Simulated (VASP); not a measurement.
These are PBE GGA, VASP's PBE PAW potentials (set 64) (plane waves; VASP 6.6.1) values and carry that method's errors.

Input for VASP

INCAR:
```
SIGMA  =  0.05   ! width (eV)
LREAL  =  Auto
ISPIN  =  2
ISMEAR  =  0   ! Gaussian
ENCUT  =  400   ! plane-wave cut-off (eV)
LHYPERFINE  =  .True.
ISYM  =  0
NELM  =  100   ! most electronic steps
PREC  =  Normal
EDIFF  =  1E-6   ! SCF stop (eV)
LWAVE  =  .True.
LASPH  =  .True.   ! aspherical one-centre terms
LMAXMIX  =  4
NUPDOWN  =  3
ALGO  =  Fast   ! Davidson, then RMM-DIIS
LORBIT  =  11   ! lm-projected
NELMIN  =  4
LCHARG  =  .False.
MAGMOM  =  63*0.0476
GGA  =  PE   ! PBE
NELECT  =  251.0
SYSTEM  =  Ga31As32
```

File KPOINTS:
```
K-points
0
Gamma
1 1 1
```

**POSCAR**
```
Ga31As32
1
   11.5222104216     0.0000000000     0.0000000000
    0.0000000000    11.5222104216     0.0000000000
    0.0000000000     0.0000000000    11.5222104216
Ga As
31 32
Direct
  0.4998614800   0.0004669232   0.0002255859
  0.7497511060   0.2503773135   0.0000761054
  0.7497018474   0.9996448357   0.2506675355
  0.9999729411   0.0002314044   0.0001629265
  0.2504307726   0.2505529478   0.0004772173
  0.5002557354   0.4995780100   0.0002081062
  0.7496514522   0.7498341754   0.0003168860
  0.2504097923   0.0005575854   0.2505680738
  0.5027959391   0.2531024305   0.2531627653
  0.7470338942   0.4974561820   0.2530187881
  0.5002704162   0.0001287981   0.4999638545
  0.7468721942   0.2531780804   0.4973015237
  0.7496119741   0.0004195444   0.7498197653
  0.9999256616   0.5004825798   0.0003317556
  0.2502982426   0.7499563919   0.0000424058
  0.0004448556   0.2505645562   0.2506036554
  0.2526084691   0.5020356997   0.2526099327
  0.4979487586   0.7473772026   0.2525544832
  0.9998592189   0.0004479092   0.5002852336
  0.2529818315   0.2526741014   0.5023812311
  0.7476155887   0.7473387955   0.5020840874
  0.2504247754   0.9997119207   0.7498350906
  0.4979844141   0.2527097277   0.7472851600
  0.7474745818   0.5020675231   0.7473838789
  0.9997800793   0.7499136058   0.2505664000
  0.0000804885   0.4995452102   0.4999972138
  0.2524236648   0.7476039436   0.4980514392
  0.9998957765   0.2504306263   0.7498671839
  0.2526768823   0.4979324389   0.7474764071
  0.5019938451   0.7474623251   0.7478055401
  0.0002178744   0.7498509358   0.7497942491
  0.6254290786   0.1252558097   0.1254835694
  0.8748130504   0.3747037824   0.1254481286
  0.8747238491   0.1254307641   0.3746640500
  0.1250903130   0.1251370193   0.1251484441
  0.3751903885   0.3749496198   0.1258151738
  0.6251200125   0.6249600845   0.1257047655
  0.8749808777   0.8750249071   0.1250903325
  0.3751721886   0.1257959450   0.3750063649
  0.6182225824   0.3819484729   0.3817365829
  0.8744224448   0.6248707314   0.3749911661
  0.6251502081   0.1258389165   0.6249462120
  0.8743734218   0.3748411693   0.6249169499
  0.8749796239   0.1251053434   0.8750262751
  0.1252887721   0.6254413103   0.1254745914
  0.3747070041   0.8749382486   0.1254437711
  0.1257734150   0.3750410714   0.3752382822
  0.3805776981   0.6195235063   0.3807346715
  0.6248963091   0.8743324715   0.3751838568
  0.1253623207   0.1253303472   0.6254303337
  0.3812536709   0.3811878262   0.6190590467
  0.6195665663   0.6196042282   0.6197124638
  0.8746310865   0.8748323157   0.6253342853
  0.3746653339   0.1254472909   0.8747551505
  0.6249957626   0.3749787501   0.8745422520
  0.8746863364   0.6253746525   0.8747760863
  0.1253055680   0.8749384727   0.3748018256
  0.1256299640   0.6249878365   0.6250438260
  0.3751519647   0.8744213306   0.6249755482
  0.1253174718   0.3748174634   0.8748501740
  0.3749911243   0.6249297463   0.8746235449
  0.6252337523   0.8748469153   0.8747901670
  0.1249962863   0.8750609268   0.8750786271
```

POTCAR, in this order: Ga As (PBE.64 set). Program: vasp_gam. Read from the step before: WAVECAR.

Output

OSZICAR:
```
       N       E                     dE             d eps       ncg     rms          rms(c)
DAV:   1    -0.257995001377E+03   -0.25800E+03   -0.25517E-05   816   0.970E-03    0.723E-03
RMM:   2    -0.257994998964E+03    0.24121E-05   -0.87926E-06   620   0.436E-03    0.583E-03
RMM:   3    -0.257994998842E+03    0.12224E-06   -0.22406E-06   477   0.241E-03    0.216E-03
RMM:   4    -0.257994998954E+03   -0.11181E-06   -0.11416E-06   413   0.141E-03
   1 F= -.25799500E+03 E0= -.25795749E+03  d E =-.750234E-01  mag=     3.0000
```

File OUTCAR:
```
------------------------ aborting loop because EDIFF is reached ----------------------------------------
  FORCE on cell =-STRESS in cart. coord.  units (eV):
  Direction    XX          YY          ZZ          XY          YZ          ZX
  --------------------------------------------------------------------------------------
  Total      -17.2074411    -17.1854955    -17.1907786      0.1001678      0.0640927     -0.0128839
  in kB      -18.0226840    -17.9996986    -18.0052320      0.1049135      0.0671292     -0.0134943
  external PRESSURE =     -18.0092049 kB  Pullay stress =       0.0000000 kB
  volume of cell :     1529.70
      direct lattice vectors                 reciprocal lattice vectors
    11.522210422  0.000000000  0.000000000     0.086788903  0.000000000  0.000000000
     0.000000000 11.522210422  0.000000000     0.000000000  0.086788903  0.000000000
     0.000000000  0.000000000 11.522210422     0.000000000  0.000000000  0.086788903
 POSITION                                       TOTAL-FORCE (eV/Angst)
 -----------------------------------------------------------------------------------
      5.75951      0.00538      0.00260        -0.002613      0.002170      0.001520
      8.63879      2.88490      0.00088        -0.000241      0.001539      0.000493
      8.63822     11.51812      2.88824        -0.000775      0.002758     -0.001173
     11.52190      0.00267      0.00188         0.000354      0.001740      0.003040
      2.88552      2.88692      0.00550        -0.003044     -0.000154     -0.003499
      5.76405      5.75624      0.00240         0.001621      0.000856     -0.002155
      8.63764      8.63975      0.00365         0.000725      0.003650     -0.000123
      2.88527      0.00642      2.88710        -0.001948     -0.001879     -0.000186
      5.79332      2.91630      2.91699        -0.004462     -0.003837     -0.002580
      8.60748      5.73179      2.91534         0.006812      0.006382     -0.003881
      5.76422      0.00148      5.76069         0.000799     -0.000993      0.000091
      8.60562      2.91717      5.73001         0.004696     -0.003452      0.002892
      8.63719      0.00483      8.63958         0.001130     -0.001009     -0.000531
     11.52135      5.76667      0.00382        -0.001678      0.006162     -0.001408
      2.88399      8.64116      0.00049        -0.000335      0.001278     -0.001815
      0.00513      2.88706      2.88751        -0.002421     -0.001103     -0.000401
      2.91061      5.78456      2.91062         0.004114     -0.000233     -0.000981
      5.73747      8.61144      2.90999         0.007859      0.006363     -0.007376
     11.52059      0.00516      5.76439        -0.002072      0.002519      0.005560
      2.91491      2.91136      5.78854        -0.000022     -0.002465     -0.004638
      8.61418      8.61099      5.78512        -0.004951      0.002090     -0.000724
      2.88545     11.51889      8.63976        -0.001575      0.002650      0.001052
      5.73788      2.91177      8.61038        -0.004188     -0.007026      0.007035
      8.61256      5.78493      8.61151        -0.000026     -0.010750      0.012376
     11.51968      8.64066      2.88708        -0.001495      0.001753      0.000984
      0.00093      5.75587      5.76107        -0.001687      0.002239      0.000107
      2.90848      8.61405      5.73865         0.003514     -0.002139      0.001289
     11.52101      2.88551      8.64013        -0.000326      0.001711      0.000460
      2.91140      5.73728      8.61258        -0.006887      0.002076     -0.003030
      5.78408      8.61242      8.61637        -0.002253      0.006120     -0.000716
      0.00251      8.63994      8.63929        -0.000903      0.003113      0.001433
      7.20633      1.44322      1.44585         0.002272      0.003576     -0.001553
     10.07978      4.31742      1.44544        -0.000512      0.002096     -0.002856
     10.07875      1.44524      4.31696        -0.000278     -0.001538      0.002933
      1.44132      1.44186      1.44199         0.000516      0.002355     -0.002180
      4.32302      4.32025      1.44967        -0.001887      0.000094     -0.000314
      7.20276      7.20092      1.44840        -0.001655     -0.000294     -0.000598
     10.08171     10.08222      1.44132         0.001261     -0.002704      0.001901
      4.32281      1.44945      4.32090         0.003756     -0.000824      0.002693
      7.12329      4.40089      4.39845         0.000406      0.000569     -0.002888
     10.07528      7.19989      4.32073         0.000497     -0.001361      0.000108
      7.20311      1.44994      7.20076         0.000329     -0.007828      0.000828
     10.07471      4.31900      7.20042        -0.002786      0.004040      0.005386
     10.08170      1.44149     10.08224        -0.000420      0.001572      0.001048
      1.44360      7.20647      1.44574         0.002063     -0.000485      0.000065
      4.31745     10.08122      1.44539         0.004435     -0.006163      0.000690
      1.44919      4.32130      4.32357        -0.001253     -0.000221     -0.000498
      4.38510      7.13828      4.38690         0.000503     -0.014827     -0.005833
      7.20019     10.07424      4.32295         0.001256      0.001029      0.001598
      1.44445      1.44408      7.20634         0.002501      0.003316      0.002111
      4.39289      4.39213      7.13293        -0.000488      0.000662      0.000916
      7.13878      7.13921      7.14046        -0.008438     -0.003192     -0.012726
     10.07768     10.08000      7.20523         0.003906     -0.001632      0.001399
      4.31697      1.44543     10.07911         0.002264      0.000129      0.000749
      7.20133      4.32058     10.07666         0.005447      0.003684     -0.004434
     10.07832      7.20570     10.07935        -0.000501     -0.002021     -0.001632
      1.44380     10.08123      4.31855        -0.000365     -0.003051      0.006080
      1.44753      7.20124      7.20189        -0.004146     -0.000037     -0.000250
      4.32258     10.07527      7.20110         0.000559     -0.001684      0.001128
      1.44393      4.31873     10.08021         0.000752      0.003877      0.001034
      4.32073      7.20057     10.07760         0.002372      0.002392     -0.000229
      7.20407     10.08017     10.07952        -0.002777     -0.000677      0.001857
      1.44023     10.08264     10.08284         0.002690     -0.002980      0.000352
 -----------------------------------------------------------------------------------
    total drift:                                0.010085     -0.018892     -0.006254
  FREE ENERGIE OF THE ION-ELECTRON SYSTEM (eV)
  ---------------------------------------------------
  free  energy   TOTEN  =      -257.9949989540 eV

  energy  without entropy=     -257.9199755637  energy(sigma->0) =     -257.95748726

 total charge

# of ion       s       p       d       tot
------------------------------------------
    1        1.072   1.111   0.117   2.300
    2        1.062   1.126   0.120   2.308
    3        1.062   1.126   0.120   2.308
    4        1.060   1.126   0.120   2.306
    5        1.062   1.126   0.120   2.308
    6        1.060   1.120   0.120   2.300
    7        1.062   1.125   0.120   2.308
    8        1.062   1.126   0.121   2.309
    9        1.066   1.110   0.117   2.293
   10        1.066   1.109   0.117   2.292
   11        1.060   1.120   0.120   2.300
   12        1.066   1.109   0.117   2.292
   13        1.062   1.126   0.120   2.308
   14        1.072   1.111   0.117   2.300
   15        1.062   1.125   0.120   2.307
   16        1.062   1.127   0.120   2.309
   17        1.065   1.112   0.117   2.294
   18        1.065   1.111   0.117   2.294
   19        1.072   1.111   0.117   2.300
   20        1.066   1.110   0.117   2.293
   21        1.065   1.112   0.117   2.295
...
```
(Selected blocks of OUTCAR.)

The cell is charged, with a uniform compensating background.  The supercell is sampled at Γ alone, which is coarse: total energies, pressure and levels can be off, energies of defects by several tenths of an eV.

The cell is a supercell with a defect, built from GaAs (zinc blende): vac_Ga, charge +2. NUPDOWN holds the total moment at 3 μB, a high-spin state. The low-spin state with a moment of 1 μB isn't compared here, so this needn't be the ground state.
